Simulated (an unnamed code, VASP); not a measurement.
## TaS2 (1T-TaS2 monolayer) in two plane-wave programs

Aim: how closely do two programs agree when they are given the same cell, functional and k mesh? Of the first pair: The structure shown is the start of the unnamed-code relaxation below; VASP solves that cell, so the two are compared at the walk's first step.

Program: the unnamed code. Level of theory: plane waves, with VASP 6.6.1 beside it; PBE with D3(BJ). Results are calculated unless marked as measured.

## 1. Starting point

The cell holds 3 atoms: 2 S and 1 Ta. Cell: a = 3.340 Å, b = 3.340 Å, c = 37.988 Å, α = 90.0°, β = 90.0°, γ = 120.0°. Vacuum lies along c.

## 2. The unnamed code: relaxation, PBE with D3(BJ)

The unnamed code runs on its PAW soft_1 files.

The two programs are compared at the cell with which this relaxation starts, whose forces are those of its first step.

input.yaml

```yaml
crystal:
  lattice:
    - [3.34, 0.0, 0.0]
    - [-1.67, 2.8925248486, 0.0]
    - [0.0, 0.0, 37.9879602423]
  atoms:
    - { symbol: S, position: [0.6666666667, 0.3333333333, 0.4540912408] }
    - { symbol: Ta, position: [0.0, 0.0, 0.5], spin: 1.0 }
    - { symbol: S, position: [0.3333333333, 0.6666666667, 0.5459087592] }
  periodic: [true, true, false]
magnetization:
  spin_polarized: true
kpoints:
  mp_grid: { grid: [12, 12, 1] }
hamiltonian:
  xc: pbe
  dispersion: d3bj
  pseudopotentials: { kind: paw, paw: { folder: soft_1 } }
scf:
  occupations: { method: fermi_dirac, width: 0.05 }
  convergence: { dr2_threshold: 1.0e-09 }
relax:
  f_tol: 0.004
  max_steps: 90
  cell: {}
output:
  write_potential: true
  write_density: true
  volumetric_format: npy
```

The run is started by

```console
> dft run input.yaml --threads 2 --pin off --max-ram 3072MiB --backend cpu --events-out ev --progress --plain --runs-dir out
```

Numbers of over 12 decimals in the logs are rounded to 6 here.

The log of the run:

```text
Warning: relax.cell: scf.convergence.dr2_threshold = 1e-9 eV is looser than the 1.64903054702e-10 eV advised for a relaxation that steers and ends on the stress (1e-10 eV for each atom of the cell: 3, times the square of relax.cell.stress_2d_tol = 0.05 N/m over 13.5 Å (the atoms' height at the walk's start and 5 Å past either face), 3.707e-2 GPa, over a crystal's default 0.05). What an SCF threshold leaves in a stress goes as its square root, and in the free energy as the threshold itself, and one threshold admits the most on a small cell: [figures from the program's tests cut] Set scf.convergence.dr2_threshold to 1.64903054702e-10 eV or tighter. [rest of the remark cut]
Engine: dft, aarch64-unknown-linux-gnu
Pseudopotentials: kind: paw
Pseudopotential: S, paw, valence charge 6, recommended cutoff 420 eV (normal), soft_1/S.paw
Pseudopotential: Ta, paw, valence charge 13, recommended cutoff 420 eV (normal), soft_1/Ta.paw
Functional definition: PBE
  parameter kappa = 0.804
  parameter beta = 0.066725
  exchange = pbe_x(kappa = kappa, mu = beta*pi^2/3)
  correlation = pbe_c(beta = beta)
Crystal: 3 atoms, lattice volume = 367.003 Å³
Basis set: ecut = 420 eV, 7291 PW (Γ), exchange–correlation on 48×48×512 points (8 copies of the dense FFT grid, shifted against one another)
Bands: 17, of which v1, the nominal top of the filled ones, is band 13 counted from 1 (12 counted from 0)
Symmetry: 12 space group operations
Space group: P-3m1 (ITA 164), of the structure as read, at distance tolerance 7.2e-5 Å
Magnetic group: BNS 164.85 (UNI 1315), of the structure as read, at distance tolerance 7.2e-5 Å
k-points: 19 of 144
Non-local potential: S, projectors of the file, l = 0: 2, l = 1: 2, l = 2: 1
Non-local potential: Ta, projectors of the file, l = 0: 3, l = 1: 2, l = 2: 2, l = 3: 1
PAW form: soft (Blöchl's): semilocal exchange-correlation on the pseudo side does not see the compensation charge
PAW one-centre angular grid: S, 110 points (default); XC on 64 Gauss nodes
PAW one-centre angular grid: Ta, 590 points (default); XC on 64 Gauss nodes
Initial density: superposition of atomic densities (neutral atoms: chi_scale 0, normalization atom)
Starting moments: Σ|m| = 1 μB on 1 of 3 sites
Initial wavefunctions: pseudopotential atomic-orbital guess
Functional: x = pbe(κ = 0.804, μ = 0.219515), c = pbe(β = 0.066725)
SCF iter   1: F=—  HF=-11741.179023 eV  |F-HF|=—  |Δ(HF+E_count)|=         —  Δρ=1.13e-2 (↑1.13e-2 ↓8.62e-3)  dr2=2.10e0  dr2_m=4.36e-2  M=0.451 μB ∫|m|=0.602 μB  β_m=0.30  ethr=3.10e-3  ⟨swp⟩=18.2  Hψ=6849  notcnv=0
Mixer restart at iter 1: flushing history
preconditioner: auto → Resta (q_TF=auto, 1.744 Å⁻¹)  ε∞=1.9  [insulator: Δε(μ)=0.119 eV  Ē_g=8.434 eV  σ=0.050 eV  W_gap=0.51  n_scr=20 (ndim 8)  ℏωp=8.0 eV  f_vac=0.797  D(μ)=1.14/eV (n_scr^D=8)  ε∞_Penn≈1.9  vacuum switching on, ρ_ref=5.2e-3 e/Å³]
spin=Collinear: Resta preconditioning applied to the charge; magnetization (m = ρ↑ − ρ↓) channel mixes plain (no charge-response kernel on spin).
SCF iter   2: F=—  HF=-11740.801289 eV  |F-HF|=—  |Δ(HF+E_count)|=   3.78e-1  Δρ=6.04e-3 (↑6.04e-3 ↓5.10e-3)  dr2=4.27e-1  dr2_m=2.48e-2  M=0.389 μB ∫|m|=0.557 μB  β_m=0.38  ethr=3.10e-3  ⟨swp⟩=4.7  Hψ=1805  notcnv=0  defer=1
SCF iter   3: F=—  HF=-11740.721960 eV  |F-HF|=—  |Δ(HF+E_count)|=   7.93e-2  Δρ=3.39e-3 (↑3.39e-3 ↓2.58e-3)  dr2=7.09e-2  dr2_m=1.08e-2  M=0.336 μB ∫|m|=0.485 μB  β_m=0.45  ethr=1.71e-3  ⟨swp⟩=3.7  Hψ=1454  notcnv=0  defer=1
SCF iter   4: F=—  HF=-11740.764758 eV  |F-HF|=—  |Δ(HF+E_count)|=         —  Δρ=2.35e-3 (↑1.99e-3 ↓2.35e-3)  dr2=1.07e-2  dr2_m=1.27e-2  M=0.163 μB ∫|m|=0.251 μB  β_m=0.45  ethr=2.84e-4  ⟨swp⟩=3.6  Hψ=1646  notcnv=0  defer=1
SCF iter   5: F=—  HF=-11740.766105 eV  |F-HF|=—  |Δ(HF+E_count)|=   1.35e-3  Δρ=1.37e-3 (↑1.29e-3 ↓1.37e-3)  dr2=1.76e-3  dr2_m=5.40e-3  M=0.135 μB ∫|m|=0.201 μB  β_m=0.73  ethr=4.27e-5  ⟨swp⟩=2.9  Hψ=1270  notcnv=0  defer=1
SCF iter   6: F=—  HF=-11740.768171 eV  |F-HF|=—  |Δ(HF+E_count)|=   2.07e-3  Δρ=3.97e-4 (↑3.59e-4 ↓3.97e-4)  dr2=2.16e-4  dr2_m=4.50e-4  M=0.068 μB ∫|m|=0.095 μB  β_m=0.86  ethr=7.06e-6  ⟨swp⟩=3.3  Hψ=1690  notcnv=0  defer=1
SCF iter   7: F=—  HF=-11740.768869 eV  |F-HF|=—  |Δ(HF+E_count)|=   6.99e-4  Δρ=1.45e-4 (↑1.45e-4 ↓1.11e-4)  dr2=3.95e-5  dr2_m=4.95e-5  M=0.024 μB ∫|m|=0.031 μB  β_m=0.93  ethr=8.62e-7  ⟨swp⟩=4.3  Hψ=1739  notcnv=0  defer=1
[...]
SCF iter   6: F=-11741.333117 eV  HF=-11741.333117 eV  |F-HF|=6.38e-10  |Δ(HF+E_count)|=  7.31e-10  Δρ=5.09e-8 (↑5.09e-8 ↓4.36e-8)  dr2=9.19e-12  dr2_m=6.10e-12  M=-0.000 μB ∫|m|=0.000 μB  ethr=1.00e-12  ⟨swp⟩=8.1  Hψ=4460  notcnv=0
the starting moments were not kept: the SCF closed with an absolute magnetisation of 9.6e-6 μB, where they sum to 1 μB in size (1 site). That is at most 0.1 of that sum. Measured as dr2_m measures the in/out step, that magnetisation stands 1.1e-11 eV from none, at or under the dr2_threshold of 1.0e-9 eV: it is no larger than a step whose dr2_m would equal this threshold.
SCF 4 converged in 6 iterations: F = -11741.333117 eV  dr2 = 9.19e-12
relax step   4: F+E_penalty+E_count = -11741.33311715 eV  Δ(F+E_penalty+E_count) = -1.770e-5 eV  max|allowed force component| = 3.053e-3 eV/Å  Δτ_max = 0.0017 Å  P = +0.006 N/m  Ω = 368.302 Å³  energy of the carried Pulay correction = -2.806e-5 eV  fix = [c, alpha, beta]  reactions: c +0.000 N/m  (6 SCF iters, accepted)
Initial wavefunctions: pseudopotential atomic-orbital guess (no wavefunctions were taken with the density)
iter 1 solved again at ethr=4.22e-7 eV; its pass at ethr=3.10e-3 eV (dr2=1.05e-4 eV) is discarded
SCF iter   1: F=—  HF=-11741.333040 eV  |F-HF|=—  |Δ(HF+E_count)|=         —  Δρ=4.30e-6 (↑4.30e-6 ↓4.30e-6)  dr2=1.75e-8  dr2_m=1.02e-11  M=-0.000 μB ∫|m|=0.000 μB  β_m=0.65  ethr=4.22e-7  ⟨swp⟩=6.4  Hψ=10109  notcnv=0
eigensolver tolerance schedule: the retry pair's looser diagonalisation over-reported the residual by 6021.28 of it (diagonalisation noise at 4.53 of the residual, at the tolerance the schedule requests for it); recorded, not acted on — ethr = c·dr2/N_el stays at c = 1.0e-1
spin=Collinear: LDOS preconditioning applied to the charge; magnetization (m = ρ↑ − ρ↓) channel mixes plain (no charge-response kernel on spin).
SCF iter   2: F=—  HF=-11741.333129 eV  |F-HF|=—  |Δ(HF+E_count)|=   8.97e-5  Δρ=1.53e-6 (↑1.53e-6 ↓1.53e-6)  dr2=9.66e-9  dr2_m=3.64e-12  M=-0.000 μB ∫|m|=0.000 μB  β_m=0.44  ethr=7.00e-11  ⟨swp⟩=6.1  Hψ=2600  notcnv=0
SCF iter   3: F=—  HF=-11741.333136 eV  |F-HF|=—  |Δ(HF+E_count)|=   6.24e-6  Δρ=1.24e-6 (↑1.24e-6 ↓1.24e-6)  dr2=1.81e-9  dr2_m=3.11e-12  M=-0.000 μB ∫|m|=0.000 μB  β_m=0.72  ethr=3.86e-11  ⟨swp⟩=2.5  Hψ=964  notcnv=0
SCF iter   4: F=-11741.333157 eV  HF=-11741.333156 eV  |F-HF|=3.83e-7  |Δ(HF+E_count)|=   2.09e-5  Δρ=1.38e-7 (↑1.38e-7 ↓1.31e-7)  dr2=2.97e-10  dr2_m=3.02e-13  M=-0.000 μB ∫|m|=0.000 μB  ethr=4.00e-12  ⟨swp⟩=14.8  Hψ=6716  notcnv=0
the starting moments were not kept: the SCF closed with an absolute magnetisation of 2.1e-6 μB, where they sum to 1 μB in size (1 site). That is at most 0.1 of that sum. Measured as dr2_m measures the in/out step, that magnetisation stands 5.4e-13 eV from none, at or under the dr2_threshold of 1.0e-9 eV: it is no larger than a step whose dr2_m would equal this threshold.
SCF 5 converged in 4 iterations: F = -11741.333157 eV  dr2 = 2.97e-10
relax step   5: F+E_penalty+E_count = -11741.33315684 eV  Δ(F+E_penalty+E_count) = -3.969e-5 eV  max|allowed force component| = 3.034e-3 eV/Å  Δτ_max = 0.0000 Å  P = +0.010 N/m  Ω = 368.302 Å³  fix = [c, alpha, beta]  reactions: c +0.000 N/m  stress off target by 9.77e-3 N/m on what of the cell is left free  SCF on the basis re-selected at this cell (its energy is not comparable with the rows above)  (4 SCF iters)
basis re-selected at this cell: Δ(F+E_penalty+E_count) = -3.969e-5 eV, ΔP = +0.004 N/m vs the last step (what re-selecting the basis moved, of the pressure what is left beyond the Pulay correction that the steps carried, after the strain that the cell walked since its last selection, with what the two solves' SCF thresholds leave and, on support functions, any second-order correction that the steps lacked; it is no m [...]
WARN: The output density's exchange-correlation potential varies sharply where the density is thin. Do not read a vacuum level from v_tot or v_xc, or from such a field of the output density. On a cell that repeats whose density bears no net charge and no dipole along the vacuum's axis use v_es (v_loc + v_h of the components); under efield.dipole_correction with no amplitude use v_es + v_field, which holds any externa [...]
SCF converged after 4 iterations
Magnetization: -0.0000 μB (12.5000 up, 12.5000 down)
Absolute magnetization: 0.0000 μB (∫|ρ↑−ρ↓|, with the PAW one-centre terms)
Spin contamination: 0.0000 ħ² per cell (⟨S²⟩ above its minimum at these occupations)
Per-site moments (μB) at R_I (Å): [(8.844039821231792e-8, 1.019041), (-9.059041562828171e-7, 1.019041), (8.84403981848342e-8, 1.019041)]
Free energy (F): -11741.333157 eV
Harris-Foulkes:  -11741.333156 eV  (|F-HF|=3.83e-7)
Internal energy: -11741.319839 eV  (E = F + TS)
E sigma→0 (E₀):  -11741.326498 eV
Entropy (-TS):   -0.013318 eV (-4.439 meV/atom)
Fermi energy:    -5.025365 eV
--- Per-component energies (eV) ---
  E_band       = -576.895031
  E_kinetic    = 603.336168
  E_local      = -48381.297966  (includes V_loc(G=0)·N_el)
  E_nonlocal   = 58.389956
  E_hartree    = 23831.989392
  E_xc         = -498.819102
  E_vxc        = -398.711736  (∫ρ·V_xc dr)
  E_paw        = -9521.862207  (= ΣΔE_a)
  E_vpaw       = -122.591493  (= ΣTr[D̂ρ^β])
  E_aug_tail   = 0.000096  (compensation charges beyond the density's cutoff)
  E_ewald      = 22167.798432
  E_disp       = -0.854609  (pairwise vdW)
  E_smearing   = -0.013318  (= −TS)
  E_closure    = -0.000000  (closes the sum)
  Σ components = -11741.333157   (vs F -11741.333157, Δ=0.00e0)
--- Forces (eV/Å), atoms counted from 1 ---
  atom   1  S      0.00000000    -0.00000000    -0.00303440
  atom   2  Ta     0.00000000    -0.00000000     0.00000000
  atom   3  S      0.00000000     0.00000000     0.00303440
  max |Σ_I F_I| component: 1.16e-18 eV/Å
--- 2D stress c σ (N/m, compression-positive) ---
        0.009772      -0.000000      -0.000000
        0.000000       0.009772       0.000000
       -0.000000       0.000000       0.000000
  P = ½ c Tr σ = 0.0098 N/m
--- Band table (eV; the first three rows and the last of 38) ---
  k-point 0 ↑: bands = [... 9 lower, -7.7287, -5.7625, -5.7625, -4.9002, -4.9002, -4.6947, -1.0428, -1.0428]
  k-point 1 ↑: bands = [... 9 lower, -7.4409, -6.5735, -6.1729, -4.8884, -4.4636, -4.3571, -1.3860, -1.0740]
  k-point 2 ↑: bands = [... 9 lower, -7.9067, -7.1271, -6.7029, -5.1587, -3.8718, -3.8589, -1.7361, -1.0740]
  k-point 18 ↓: bands = [... 9 lower, -8.6759, -8.6759, -8.5137, -3.5799, -3.4147, -3.4147, -0.6316, -0.6316]
  the weakly bound empty levels are not read free of the cell's end (no_gap_told)
--- Relaxed structure (4 steps of the walk, 4 accepted, 1 SCFs on fresh bases) ---
  F+E_penalty+E_count = -11741.33315684 eV   max|allowed force component| = 3.034e-3 eV/Å   (the final SCF, on the basis selected at the relaxed cell)
  cell:  # Å, volume = 368.3025 Å³
    - [3.345908, 0, 0]
    - [-1.672954, 2.897642, 0]
    - [0, 0, 37.9879602423]
  atoms:
    - { symbol: S, position: [0.666667, 0.333333, 0.459464] }
    - { symbol: Ta, position: [0, 0, 0.5] }
    - { symbol: S, position: [0.333333, 0.666667, 0.540536] }
```

Elapsed: 43 s, on 2 threads of Arm Neoverse V1, shared host; peak memory 0.67 GiB.

In the SCF lines HF is the Harris–Foulkes energy and dr2 the Hartree energy of the density residual, in eV; the loop may stop once dr2 is under the threshold and the program's other checks hold. Hψ counts applications of the Hamiltonian.

(Continued in part 2 of 2.)

[Lines on the potential files, build, host, timing and source positions are cut from VASP's logs without a mark.]

[Logs are printed without paths, hosts, clocks, repeated set-up lines and the standing remarks that a program may print on its own settings, such as how far it seeks lower states.]

[Hosts, paths, dates, database ids (printed as entryN), source tags and the programs' standing remarks are cut or masked in the printed files.]

[VASP runs that did not converge can be left out without a line of their own.]
